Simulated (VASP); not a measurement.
VASP runs on TaN (space group Fm-3m) share one base input (PBE GGA, plane waves, VASP's PBE PAW potentials (set 64)) and change the settings named in each case.

**INCAR**
```
SYSTEM = TaN
PREC = Accurate
ENCUT = 400
EDIFF = 1E-6
NELM = 100
ALGO = Normal
LREAL = .FALSE.
LASPH = .TRUE.
ISMEAR = 0
SIGMA = 0.2
GGA = PE
LMAXMIX = 6
LWAVE = .FALSE.
LCHARG = .FALSE.
ISIF = 2
```

POSCAR:
```
TaN
1
    0.0000000000     2.2113250000     2.2113250000
    2.2113250000     0.0000000000     2.2113250000
    2.2113250000     2.2113250000     0.0000000000
Ta N
1 1
Direct
  0.5000000000   0.5000000000   0.5000000000
  0.0000000000   0.0000000000   0.0000000000
```

**KPOINTS**
```
Automatic
0
gamma
9 9 9
```

POTCAR, in this order: Ta_pv N (PBE.64 set). Program: vasp_std.

```
change                                                                                                              E(σ→0) (eV/atom)  pressure (GPa)  −TS (eV)
------------------------------------------------------------------------------------------------------------------  ----------------  --------------  --------
base run                                                                                                                    -10.9152           -3.74   -0.0182
GGA removed, POTCAR Ta_pv N (LDA.64 set)                                                                                           …               …         …
GGA_COMPAT = .FALSE., LNONCOLLINEAR = .TRUE., LSORBIT = .TRUE., MAGMOM = 0.0 0.0 0.0 0.0 0.0 0.0, program vasp_ncl          -11.2510           -3.06   -0.0179
KPOINTS 4×4×4 Γ-centred mesh                                                                                                       …               …         …
LDAU = .TRUE., LDAUJ = 0 0, LDAUL = 2 -1, LDAUTYPE = 2, LDAUU = 2.0 0                                                        -9.9966            1.99   -0.0174
```

Fill in the missing entries.

- GGA removed, POTCAR Ta_pv N (LDA.64 set), E(σ→0) (eV/atom): -12.0519
- GGA removed, POTCAR Ta_pv N (LDA.64 set), pressure (GPa): -18.69
- GGA removed, POTCAR Ta_pv N (LDA.64 set), −TS (eV): -0.0187
- KPOINTS 4×4×4 Γ-centred mesh, E(σ→0) (eV/atom): -10.8926
- KPOINTS 4×4×4 Γ-centred mesh, pressure (GPa): -2.68
- KPOINTS 4×4×4 Γ-centred mesh, −TS (eV): -0.0355

Energies of different potentials or functionals have different zeros. At this cut-off the stress carries a Pulay error, which pulls relaxed volumes low.

The structure comes from a computed database's TaN entry; how it stands against other phases isn't given here. The cell was not relaxed at this level, and it may have been scaled.
